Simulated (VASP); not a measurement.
Data:

```
CELL_PARAMETERS angstrom
      0.00000     3.23940     3.23940
      3.23940     0.00000     3.23940
      3.23940     3.23940     0.00000
ATOMIC_POSITIONS crystal
  Sn 0.00000 0.00000 0.00000
  Sn 0.25000 0.25000 0.25000
```

Computed with PBE GGA with D3 dispersion (zero damping), VASP's PBE PAW potentials (set 64) (plane waves; VASP 6.6.1). Numerical set-up: 520 eV cut-off, 10×10×10 Γ-centred mesh, first-order Methfessel-Paxton smearing of 0.10 eV, potentials Sn_d.

Give the stress tensor in GPa (positive for a compressed cell).

```
2.69  0.00  0.00
0.00  2.69  0.00
0.00  0.00  2.69
```
The pressure is its mean diagonal, 2.69 GPa.

The compound is Sn in the diamond structure, grey tin, stable below 13 °C. This cell is one point of a volume scan, at 0.94 of the reference volume.
